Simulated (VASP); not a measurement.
Computed with revPBE GGA, VASP's PBE PAW potentials (set 64) (plane waves; VASP).

VASP ran on this input.

### INCAR
```
SYSTEM = Mg2Ge
PREC = Accurate
ENCUT = 520
EDIFF = 1E-7
NELM = 100
ALGO = Normal
LREAL = .FALSE.
LASPH = .TRUE.
ISMEAR = -5
GGA = RE
LMAXMIX = 4
LWAVE = .FALSE.
LCHARG = .TRUE.
LORBIT = 11
NEDOS = 601
ISIF = 2
LEFG = .TRUE.
```

File POSCAR:
```
Mg2Ge
1.0
  0.0000000000   3.2292873067   3.2292873067
  3.2292873067   0.0000000000   3.2292873067
  3.2292873067   3.2292873067   0.0000000000
Mg Ge
2 1
Direct
  0.2500000000   0.2500000000   0.2500000000
  0.7500000000   0.7500000000   0.7500000000
  1.0000000000   0.0000000000   0.0000000000
```

KPOINTS:
```
Automatic mesh
0
Gamma
  7 7 7
```

POTCAR, in this order: Mg Ge_d (PBE.64 set). Program: vasp_std.

Output

### OUTCAR
```
 ion  position               nearest neighbor table
   1  0.250  0.250  0.250-   3 2.80   3 2.80   3 2.80   3 2.80   2 3.23   2 3.23   2 3.23   2 3.23
                             2 3.23   2 3.23
   2  0.750  0.750  0.750-   3 2.80   3 2.80   3 2.80   3 2.80   1 3.23   1 3.23   1 3.23   1 3.23
                             1 3.23   1 3.23
   3  0.000  0.000  0.000-   2 2.80   2 2.80   2 2.80   1 2.80   2 2.80   1 2.80   1 2.80   1 2.80
  LATTYP: Found a face centered cubic cell.
 ALAT       =     6.4585746134
 Subroutine PRICEL returns:
 Original cell was already a primitive cell.
 Subroutine GETGRP returns: Found 48 space group operations
The static configuration has the point symmetry O_h .
The dynamic configuration has the point symmetry O_h .
 Subroutine INISYM returns: Found 48 space group operations
 Subroutine IBZKPT returns following result:
 Found     20 irreducible k-points:

 Following reciprocal coordinates:
            Coordinates               Weight
  0.000000  0.000000  0.000000      1.000000
  0.142857  0.000000  0.000000      8.000000
  0.285714  0.000000  0.000000      8.000000
  0.428571  0.000000  0.000000      8.000000
  0.142857  0.142857  0.000000      6.000000
  0.285714  0.142857  0.000000     24.000000
...
```

OSZICAR:
```
       N       E                     dE             d eps       ncg     rms          rms(c)
DAV:   1     0.817163640260E+02    0.81716E+02   -0.92503E+03   545   0.226E+03
DAV:   2     0.190269495990E+01   -0.79814E+02   -0.77542E+02   545   0.430E+02
DAV:   3    -0.791154874497E+01   -0.98142E+01   -0.97076E+01   645   0.101E+02
DAV:   4    -0.819703102116E+01   -0.28548E+00   -0.28540E+00   585   0.179E+01
DAV:   5    -0.820354452339E+01   -0.65135E-02   -0.65134E-02   710   0.293E+00    0.327E+00
DAV:   6    -0.781808220935E+01    0.38546E+00   -0.56516E-01   635   0.422E+00    0.173E+00
DAV:   7    -0.774458026222E+01    0.73502E-01   -0.28718E-01   635   0.382E+00    0.559E-01
DAV:   8    -0.774732901971E+01   -0.27488E-02   -0.18635E-02   630   0.237E+00    0.130E-01
DAV:   9    -0.774737164718E+01   -0.42627E-04   -0.14053E-03   640   0.712E-01    0.273E-02
DAV:  10    -0.774741793504E+01   -0.46288E-04   -0.81373E-05   590   0.859E-02    0.122E-02
DAV:  11    -0.774743441456E+01   -0.16480E-04   -0.30419E-05   560   0.535E-02    0.345E-03
DAV:  12    -0.774743473866E+01   -0.32410E-06   -0.20293E-06   680   0.173E-02    0.152E-03
DAV:  13    -0.774743444461E+01    0.29405E-06   -0.38745E-07   550   0.462E-03    0.463E-04
DAV:  14    -0.774743436458E+01    0.80024E-07   -0.27353E-08   395   0.174E-03
   1 F= -.77474344E+01 E0= -.77474344E+01  d E =0.000000E+00
```

File OUTCAR:
```
------------------------ aborting loop because EDIFF is reached ----------------------------------------
  FORCE on cell =-STRESS in cart. coord.  units (eV):
  Direction    XX          YY          ZZ          XY          YZ          ZX
  --------------------------------------------------------------------------------------
  Total        0.0251537      0.0251537      0.0251537      0.0000000      0.0000000      0.0000000
  in kB        0.5983594      0.5983594      0.5983594      0.0000000      0.0000000      0.0000000
  external PRESSURE =       0.5983594 kB  Pullay stress =       0.0000000 kB
  volume of cell :       67.35
      direct lattice vectors                 reciprocal lattice vectors
     0.000000000  3.229287307  3.229287307    -0.154832925  0.154832925  0.154832925
     3.229287307  0.000000000  3.229287307     0.154832925 -0.154832925  0.154832925
     3.229287307  3.229287307  0.000000000     0.154832925  0.154832925 -0.154832925
  FREE ENERGIE OF THE ION-ELECTRON SYSTEM (eV)
  ---------------------------------------------------
  free  energy   TOTEN  =        -7.7474343646 eV

  energy  without entropy=       -7.7474343646  energy(sigma->0) =       -7.74743436

 total charge

# of ion       s       p       d       tot
------------------------------------------
    1        0.176   0.130   0.021   0.327
    2        0.176   0.130   0.021   0.327
    3        1.115   1.345   9.960  12.420
--------------------------------------------------
tot          1.466   1.605  10.003  13.074

 Electric field gradients after diagonalization (V/A^2)
 (convention: |V_zz| > |V_xx| > |V_yy|)
----------------------------------------------------------------------
 ion       V_xx      V_yy      V_zz     asymmetry (V_yy - V_xx)/ V_zz
----------------------------------------------------------------------
   1       0.000     0.000    -0.000       0.000
   2       0.000     0.000    -0.000       0.000
   3       0.004     0.004    -0.009       0.000
```
(Selected blocks of OUTCAR.)

The compound is Mg2Ge in the antifluorite structure. It was relaxed first.
